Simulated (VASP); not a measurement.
All values below come from SCAN meta-GGA, VASP's PBE PAW potentials (set 64) (plane waves; VASP).

Input for VASP

### INCAR
```
# general
SYSTEM  = ZrN
PREC    = Accurate
ENCUT   = 520   # plane-wave cut-off (eV)
LREAL   = .FALSE.   # projection in real space or not
LASPH   = .TRUE.   # aspherical one-centre terms

# electronic loop
EDIFF   = 1E-7
NELM    = 100   # most electronic steps
ALGO    = Normal   # blocked Davidson
LMAXMIX = 4   # l cut-off of mixed one-centre charges
LMIXTAU = .TRUE.

# smearing
ISMEAR  = 1
SIGMA   = 0.1   # width (eV)

# functional
METAGGA = SCAN

# ions
ISIF    = 2   # forces and stress, cell fixed

# output
LWAVE   = .FALSE.
LCHARG  = .FALSE.
```

### POSCAR
```
ZrN
4.6720540
  0.0000000000   0.4999999893   0.4999999893
  0.4999999893   0.0000000000   0.4999999893
  0.4999999893   0.4999999893   0.0000000000
Zr N
1 1
Cart
  0.0000000000   0.0000000000   0.0000000000
  0.4999999893   0.4999999893   0.4999999893
```

File KPOINTS:
```
Automatic mesh
0
G
  14 14 14
0 0 0
```

POTCAR, in this order: Zr_sv N (PBE.64 set). Program: vasp_std.

### Question
Estimate the energy per atom (σ→0), pressure, band gap (on the k-mesh).

### Answer

```yaml
energy per atom (σ→0): -21.956 eV/atom
band gap (on the k-mesh): none (metal, semimetal or under 0.01 eV)
pressure: -135.2 kbar
```

### OSZICAR
```
...
DAV:  16    -0.439114094948E+02    0.37823E-04   -0.81737E-05  3596   0.797E-02    0.106E-02
DAV:  17    -0.439113900926E+02    0.19402E-04   -0.52188E-06  2756   0.279E-02    0.537E-03
DAV:  18    -0.439113959518E+02   -0.58592E-05   -0.14618E-06  2652   0.187E-02    0.133E-03
DAV:  19    -0.439113943857E+02    0.15660E-05   -0.17469E-07  2668   0.456E-03    0.119E-03
DAV:  20    -0.439113975283E+02   -0.31426E-05   -0.20235E-07  1896   0.731E-03    0.399E-04
DAV:  21    -0.439113966974E+02    0.83092E-06   -0.36763E-08  1440   0.263E-03    0.376E-04
DAV:  22    -0.439113967316E+02   -0.34246E-07   -0.51839E-09  1380   0.101E-03
   1 F= -.43911397E+02 E0= -.43911106E+02  d E =-.870719E-03
```

The compound is ZrN in the rock salt structure. This cell is one point of a volume scan, at 1.06 of the reference volume. The electron count is odd and the run is not spin-polarised, which forces a metal.
